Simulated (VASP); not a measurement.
Level of theory: MS2 meta-GGA, VASP's PBE PAW potentials (set 64) (plane waves; VASP 6.6.1).

VASP ran on this input.

### KPOINTS
```
Automatic mesh
0
Gamma
5 5 5
0 0 0
```

**POSCAR**
```
Na2S
1
    0.0000000000     3.2613232811     3.2613232811
    3.2613232811    -0.0000000000     3.2613232811
    3.2613232811     3.2613232811     0.0000000000
Na S
2 1
Direct
  0.2500000000   0.2500000000   0.2500000000
  0.7500000000   0.7500000000   0.7500000000
  1.0000000000   1.0000000000   1.0000000000
```

### INCAR
```
ALGO=Normal
EDIFF=1E-6
EDIFFG=-0.02
ENCUT=520
IBRION=2
ISIF=3
ISMEAR=0
LASPH=.TRUE.
LCHARG=.FALSE.
LMIXTAU=.TRUE.
LREAL=.FALSE.
LWAVE=.FALSE.
METAGGA=MS2
NELM=100
NSW=60
PREC=Accurate
SIGMA=0.05
SYSTEM=Na2S
```

POTCAR, in this order: Na_pv S (PBE.64 set). Program: vasp_std.

The run wrote:

File OSZICAR:
```
       N       E                     dE             d eps       ncg     rms          rms(c)
DAV:   1     0.127107997777E+03    0.12711E+03   -0.10047E+04   280   0.141E+03
DAV:   2    -0.135634933815E+02   -0.14067E+03   -0.13894E+03   292   0.371E+02
DAV:   3    -0.262325775750E+02   -0.12669E+02   -0.12055E+02   376   0.999E+01
DAV:   4    -0.265048667745E+02   -0.27229E+00   -0.27215E+00   346   0.152E+01
DAV:   5    -0.265092866093E+02   -0.44198E-02   -0.44196E-02   362   0.214E+00    0.521E+00
DAV:   6    -0.219571056886E+02    0.45522E+01   -0.48474E+00   280   0.182E+01    0.234E+00
DAV:   7    -0.213568788532E+02    0.60023E+00   -0.15062E+00   280   0.127E+01    0.327E+00
DAV:   8    -0.212291908098E+02    0.12769E+00   -0.34788E-01   280   0.508E+00    0.187E+00
DAV:   9    -0.212797647772E+02   -0.50574E-01   -0.23490E-01   280   0.394E+00    0.152E+00
DAV:  10    -0.211547524247E+02    0.12501E+00   -0.22585E-01   280   0.585E+00    0.489E-01
DAV:  11    -0.211562441898E+02   -0.14918E-02   -0.51217E-03   352   0.687E-01    0.425E-01
DAV:  12    -0.211825617885E+02   -0.26318E-01   -0.93344E-03   280   0.117E+00    0.223E-01
DAV:  13    -0.212390488768E+02   -0.56487E-01   -0.64854E-02   280   0.312E+00    0.121E-01
DAV:  14    -0.212379947592E+02    0.10541E-02   -0.27072E-03   280   0.556E-01    0.833E-02
DAV:  15    -0.212383109582E+02   -0.31620E-03   -0.12892E-04   316   0.138E-01    0.461E-02
DAV:  16    -0.212389876457E+02   -0.67669E-03   -0.62506E-04   280   0.293E-01    0.416E-02
DAV:  17    -0.212390103266E+02   -0.22681E-04   -0.22426E-04   280   0.195E-01    0.668E-02
DAV:  18    -0.212390630100E+02   -0.52683E-04   -0.63891E-05   280   0.102E-01    0.454E-02
DAV:  19    -0.212390584219E+02    0.45881E-05   -0.52724E-06   352   0.246E-02    0.212E-02
DAV:  20    -0.212390725598E+02   -0.14138E-04   -0.61348E-06   280   0.267E-02    0.733E-03
DAV:  21    -0.212390707956E+02    0.17642E-05   -0.16361E-06   292   0.164E-02    0.501E-03
DAV:  22    -0.212390718411E+02   -0.10455E-05   -0.71661E-07   212   0.130E-02    0.135E-03
DAV:  23    -0.212390696428E+02    0.21983E-05   -0.19802E-07   176   0.658E-03    0.176E-03
DAV:  24    -0.212390703549E+02   -0.71212E-06   -0.29432E-08   158   0.261E-03
   1 F= -.21239070E+02 E0= -.21239070E+02  d E =-.212391E+02
       N       E                     dE             d eps       ncg     rms          rms(c)
DAV:   1    -0.212561728543E+02   -0.17103E-01   -0.48783E-01   340   0.123E+01    0.101E+00
DAV:   2    -0.212447251384E+02    0.11448E-01   -0.21550E-02   280   0.187E+00    0.475E-01
DAV:   3    -0.212415037583E+02    0.32214E-02   -0.72559E-03   304   0.126E+00    0.309E-01
DAV:   4    -0.212417893278E+02   -0.28557E-03   -0.45684E-04   280   0.278E-01    0.245E-01
DAV:   5    -0.212402611225E+02    0.15282E-02   -0.13813E-03   280   0.424E-01    0.331E-02
DAV:   6    -0.212415946262E+02   -0.13335E-02   -0.12215E-03   280   0.425E-01    0.140E-02
DAV:   7    -0.212415854462E+02    0.91799E-05   -0.13511E-05   322   0.427E-02    0.161E-02
DAV:   8    -0.212415917956E+02   -0.63494E-05   -0.98837E-06   280   0.487E-02    0.481E-03
DAV:   9    -0.212415867438E+02    0.50518E-05   -0.15042E-05   280   0.547E-02    0.739E-03
DAV:  10    -0.212415976595E+02   -0.10916E-04   -0.31171E-06   280   0.296E-02    0.360E-03
DAV:  11    -0.212415944965E+02    0.31629E-05   -0.65281E-07   200   0.122E-02    0.160E-03
DAV:  12    -0.212415962763E+02   -0.17798E-05   -0.13764E-07   140   0.642E-03    0.237E-04
DAV:  13    -0.212415959203E+02    0.35600E-06   -0.14756E-08   140   0.174E-03
   2 F= -.21241596E+02 E0= -.21241596E+02  d E =-.252557E-02
       N       E                     dE             d eps       ncg     rms          rms(c)
DAV:   1    -0.212487388660E+02   -0.71426E-02   -0.22275E-01   340   0.837E+00    0.678E-01
DAV:   2    -0.212436033117E+02    0.51356E-02   -0.97671E-03   280   0.127E+00    0.320E-01
DAV:   3    -0.212421189857E+02    0.14843E-02   -0.33056E-03   310   0.854E-01    0.207E-01
DAV:   4    -0.212422411470E+02   -0.12216E-03   -0.19600E-04   280   0.183E-01    0.164E-01
DAV:   5    -0.212416137613E+02    0.62739E-03   -0.57427E-04   280   0.273E-01    0.233E-02
DAV:   6    -0.212421531934E+02   -0.53943E-03   -0.50851E-04   280   0.274E-01    0.949E-03
DAV:   7    -0.212421471202E+02    0.60733E-05   -0.58582E-06   304   0.287E-02    0.108E-02
DAV:   8    -0.212421517074E+02   -0.45873E-05   -0.42811E-06   280   0.324E-02    0.289E-03
DAV:   9    -0.212421473786E+02    0.43289E-05   -0.64583E-06   280   0.360E-02    0.496E-03
DAV:  10    -0.212421531051E+02   -0.57265E-05   -0.11090E-06   200   0.181E-02    0.255E-03
DAV:  11    -0.212421516118E+02    0.14933E-05   -0.17009E-07   152   0.594E-03    0.109E-03
DAV:  12    -0.212421521693E+02   -0.55754E-06   -0.24991E-08   140   0.295E-03
   3 F= -.21242152E+02 E0= -.21242152E+02  d E =-.308181E-02
```

**OUTCAR**
```
------------------------ aborting loop because EDIFF is reached ----------------------------------------
  FORCE on cell =-STRESS in cart. coord.  units (eV):
  Direction    XX          YY          ZZ          XY          YZ          ZX
  --------------------------------------------------------------------------------------
  Total       -0.0024264     -0.0024264     -0.0024264     -0.0000000      0.0000000      0.0000000
  in kB       -0.0572722     -0.0572722     -0.0572722     -0.0000000      0.0000000      0.0000000
  external PRESSURE =      -0.0572722 kB  Pullay stress =       0.0000000 kB
  volume of cell :       67.88
      direct lattice vectors                 reciprocal lattice vectors
     0.000000000  3.237659728  3.237659728    -0.154432535  0.154432535  0.154432535
     3.237659728 -0.000000000  3.237659728     0.154432535 -0.154432535  0.154432535
     3.237659728  3.237659728 -0.000000000     0.154432535  0.154432535 -0.154432535
 POSITION                                       TOTAL-FORCE (eV/Angst)
 -----------------------------------------------------------------------------------
      1.61883      1.61883      1.61883         0.000000      0.000000      0.000000
      4.85649      4.85649      4.85649        -0.000000     -0.000000     -0.000000
      0.00000      0.00000      0.00000         0.000000     -0.000000      0.000000
 -----------------------------------------------------------------------------------
    total drift:                                0.000000      0.000000      0.000000
  FREE ENERGIE OF THE ION-ELECTRON SYSTEM (eV)
  ---------------------------------------------------
  free  energy   TOTEN  =       -21.2421521693 eV

  energy  without entropy=      -21.2421521693  energy(sigma->0) =      -21.24215217

 reached required accuracy - stopping structural energy minimisation
```
(Selected blocks of OUTCAR.)

**CONTCAR**
```
Na2S
   1.00000000000000
     0.0000000000000000    3.2376597282788655    3.2376597282788655
     3.2376597282788655   -0.0000000000000000    3.2376597282788655
     3.2376597282788655    3.2376597282788655   -0.0000000000000000
  Na              S
     2     1
Direct
     0.2500000000000000    0.2500000000000000    0.2500000000000000
     0.7500000000000000    0.7500000000000000    0.7500000000000000
     0.0000000000000000    0.0000000000000000    0.0000000000000000
```

### OUTCAR
```
 val. band max:        0.0087854849   @ k =   0.0000   0.0000   0.0000

 cond. band min:       3.1102266507   @ k =   0.0000   0.0000   0.0000


 Fermi energy:         0.3242153185

 k-point     1 :       0.0000    0.0000    0.0000
  band No.  band energies     occupation
      1     -22.5228      2.00000
      2     -22.5227      2.00000
      3     -22.5227      2.00000
      4     -22.4670      2.00000
      5     -22.4670      2.00000
      6     -22.4670      2.00000
      7     -10.7868      2.00000
      8       0.0088      2.00000
      9       0.0088      2.00000
     10       0.0088      2.00000
     11       3.1102      0.00000
     12       8.4972      0.00000
     13       8.4973      0.00000
     14       8.4973      0.00000

 k-point     2 :       0.2000    0.0000    0.0000
  band No.  band energies     occupation
      1     -22.5195      2.00000
      2     -22.5178      2.00000
      3     -22.5178      2.00000
      4     -22.4754      2.00000
      5     -22.4727      2.00000
      6     -22.4726      2.00000
      7     -10.7008      2.00000
      8      -0.7244      2.00000
      9      -0.0364      2.00000
     10      -0.0364      2.00000
     11       4.1057      0.00000
     12       7.9539      0.00000
     13       8.4814      0.00000
     14       8.4815      0.00000

 k-point     3 :       0.4000    0.0000    0.0000
  band No.  band energies     occupation
      1     -22.5104      2.00000
      2     -22.5045      2.00000
      3     -22.5044      2.00000
      4     -22.4929      2.00000
      5     -22.4872      2.00000
      6     -22.4871      2.00000
      7     -10.5557      2.00000
      8      -1.5231      2.00000
      9      -0.1059      2.00000
     10      -0.1059      2.00000
     11       5.3358      0.00000
     12       7.0757      0.00000
     13       7.8365      0.00000
     14       7.8366      0.00000

 k-point     4 :       0.2000    0.2000    0.0000
  band No.  band energies     occupation
...
```

Energy and stress use the plane-wave basis of the starting cell.

The compound is Na2S in the antifluorite structure. This run relaxes it. Symmetry was kept, so distortions that lower it aren't found. The start is the result of an earlier pass.
